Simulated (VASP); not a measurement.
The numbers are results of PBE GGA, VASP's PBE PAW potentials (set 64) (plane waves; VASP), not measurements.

VASP ran on this input.

POSCAR:
```
Ga36N35
1
    4.8683178927    -8.4321738171     0.0000000000
    4.8683178927     8.4321738171     0.0000000000
    0.0000000000     0.0000000000    10.5562839806
Ga N
36 35
Direct
  0.2222220000   0.1111110000   0.2500000000
  0.1111110000   0.2222220000   0.0000000000
  0.2222220000   0.1111110000   0.7500000000
  0.1111110000   0.2222220000   0.5000000000
  0.2222220000   0.4444440000   0.2500000000
  0.1111110000   0.5555560000   0.0000000000
  0.2222220000   0.4444440000   0.7500000000
  0.1111110000   0.5555560000   0.5000000000
  0.2222220000   0.7777780000   0.2500000000
  0.1111110000   0.8888890000   0.0000000000
  0.2222220000   0.7777780000   0.7500000000
  0.1111110000   0.8888890000   0.5000000000
  0.5555560000   0.1111110000   0.2500000000
  0.4444440000   0.2222220000   0.0000000000
  0.5555560000   0.1111110000   0.7500000000
  0.4421790000   0.2200230000   0.4968720000
  0.5545870000   0.4384080000   0.2463480000
  0.4444440000   0.5555560000   0.0000000000
  0.5555560000   0.4444440000   0.7500000000
  0.4395550000   0.5501220000   0.5034650000
  0.5555560000   0.7777780000   0.2500000000
  0.4444440000   0.8888890000   0.0000000000
  0.5555560000   0.7777780000   0.7500000000
  0.4444440000   0.8888890000   0.5000000000
  0.8888890000   0.1111110000   0.2500000000
  0.7777780000   0.2222220000   0.0000000000
  0.8888890000   0.1111110000   0.7500000000
  0.7777780000   0.2222220000   0.5000000000
  0.8888890000   0.4444440000   0.2500000000
  0.7777780000   0.5555560000   0.0000000000
  0.8888890000   0.4444440000   0.7500000000
  0.7760360000   0.5537090000   0.5038200000
  0.8888890000   0.7777780000   0.2500000000
  0.7777780000   0.8888890000   0.0000000000
  0.8888890000   0.7777780000   0.7500000000
  0.7777780000   0.8888890000   0.5000000000
  0.2239110000   0.1170520000   0.4344490000
  0.1111110000   0.2222220000   0.1885000000
  0.2222220000   0.1111110000   0.9385000000
  0.1111110000   0.2222220000   0.6885000000
  0.2174900000   0.4446560000   0.4347650000
  0.1111110000   0.5555560000   0.1885000000
  0.2222220000   0.4444440000   0.9385000000
  0.1111110000   0.5555560000   0.6885000000
  0.2222220000   0.7777780000   0.4385000000
  0.1111110000   0.8888890000   0.1885000000
  0.2222220000   0.7777780000   0.9385000000
  0.1111110000   0.8888890000   0.6885000000
  0.5574610000   0.1172660000   0.4349410000
  0.4427000000   0.2158220000   0.1881800000
  0.5555560000   0.1111110000   0.9385000000
  0.4463350000   0.2261090000   0.6891220000
  0.4452980000   0.5516620000   0.1931410000
  0.5555560000   0.4444440000   0.9385000000
  0.4492170000   0.5551140000   0.6884760000
  0.5615610000   0.7803130000   0.4357970000
  0.4444440000   0.8888890000   0.1885000000
  0.5555560000   0.7777780000   0.9385000000
  0.4444440000   0.8888890000   0.6885000000
  0.8888890000   0.1111110000   0.4385000000
  0.7777780000   0.2222220000   0.1885000000
  0.8888890000   0.1111110000   0.9385000000
  0.7777780000   0.2222220000   0.6885000000
  0.8895540000   0.4395230000   0.4346840000
  0.7842390000   0.5568250000   0.1885870000
  0.8888890000   0.4444440000   0.9385000000
  0.7728730000   0.5509890000   0.6918460000
  0.8844340000   0.7747180000   0.4387610000
  0.7777780000   0.8888890000   0.1885000000
  0.8888890000   0.7777780000   0.9385000000
  0.7777780000   0.8888890000   0.6885000000
```

### KPOINTS
```
Regular mesh
0
G
 1 1 1
```

**INCAR**
```
! general
SYSTEM =Ga36N35
PREC   =Normal
ENCUT  =400
LREAL  =Auto
LASPH  =.TRUE.
ISYM   =0
NELECT =285.0

! electronic loop
EDIFF  =1E-5
NELM   =100
NELMIN =4
ALGO   =Fast
LMAXMIX=4

! smearing
ISMEAR =0
SIGMA  =0.05

! functional
GGA    =PE

! spin
ISPIN  =2
MAGMOM =71*0.0423
NUPDOWN=3

! ions
IBRION =2
NSW    =60
ISIF   =2
EDIFFG =-0.03

! output
LWAVE  =.TRUE.
LCHARG =.FALSE.
LORBIT =10
```

POTCAR, in this order: Ga N (PBE.64 set). Program: vasp_gam.

Q: What will the output report for the number of irreducible k-points (NKPTS), largest plane-wave count, FFT grid (NGX, NGY, NGZ)?

A: 
```json
{
 "number of irreducible k-points (NKPTS)": "1",
 "largest_plane_wave_count": "7908",
 "FFT grid (NGX, NGY, NGZ)": "48 × 48 × 54"
}
```

The cell is a supercell with a defect, built from GaN (wurtzite): vac_N, charge -2.
